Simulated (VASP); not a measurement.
Data:

```xyz
4
Lattice="3.7378 0.0000 0.0000 -1.8689 3.2370 0.0000 0.0000 0.0000 5.9876" Properties=species:S:1:pos:R:3 pbc="T T T"
Sc     0.0000     0.0000     0.0149
Cu     0.0000     2.1580     2.3996
S      1.8689     1.0790     1.5674
S      0.0000     2.1580     4.6570
```

All values below come from r2SCAN meta-GGA, VASP's PBE PAW potentials (set 64) (plane waves; VASP 6.6.1). Run with 400 eV cut-off, 8×8×4 Γ-centred mesh, tetrahedra with Blöchl corrections, potentials Sc_sv Cu S.

**Question.** Give the energies of bands 7 to 20 at the high-symmetry points, in eV from the valence-band maximum.

**Answer.** 
```json
[
 {"band": "7", "Γ": "-6.03", "M": "-6.40", "K": "-5.83", "A": "-5.20", "L": "-6.67", "H": "-6.17"},
 {"band": "8", "Γ": "-4.51", "M": "-4.54", "K": "-5.59", "A": "-4.55", "L": "-4.97", "H": "-5.52"},
 {"band": "9", "Γ": "-4.51", "M": "-4.26", "K": "-4.18", "A": "-4.55", "L": "-4.52", "H": "-4.66"},
 {"band": "10", "Γ": "-3.48", "M": "-4.21", "K": "-4.01", "A": "-3.96", "L": "-4.03", "H": "-3.89"},
 {"band": "11", "Γ": "-2.70", "M": "-4.04", "K": "-3.90", "A": "-2.69", "L": "-3.41", "H": "-3.52"},
 {"band": "12", "Γ": "-2.70", "M": "-2.71", "K": "-3.56", "A": "-2.69", "L": "-2.81", "H": "-3.25"},
 {"band": "13", "Γ": "-2.14", "M": "-2.18", "K": "-2.44", "A": "-1.87", "L": "-2.18", "H": "-2.47"},
 {"band": "14", "Γ": "-2.14", "M": "-2.04", "K": "-2.06", "A": "-1.87", "L": "-2.16", "H": "-2.16"},
 {"band": "15", "Γ": "-0.14", "M": "-2.02", "K": "-1.95", "A": "-1.21", "L": "-1.90", "H": "-1.58"},
 {"band": "16", "Γ": "0.00", "M": "-1.80", "K": "-1.52", "A": "-0.49", "L": "-0.96", "H": "-1.40"},
 {"band": "17", "Γ": "0.00", "M": "-1.32", "K": "-1.27", "A": "-0.49", "L": "-0.89", "H": "-1.36"},
 {"band": "18", "Γ": "1.76", "M": "1.40", "K": "2.17", "A": "1.71", "L": "1.11", "H": "2.20"},
 {"band": "19", "Γ": "1.76", "M": "2.84", "K": "2.59", "A": "1.71", "L": "2.79", "H": "2.26"},
 {"band": "20", "Γ": "1.90", "M": "2.96", "K": "2.81", "A": "2.11", "L": "2.95", "H": "2.57"}
]
```

The gap is indirect, 1.11 eV, from the valence maximum at Γ to the conduction minimum at L.

The structure comes from a computed database's ScCuS2 entry (P3m1); how it stands against other phases isn't given here. It was relaxed first.
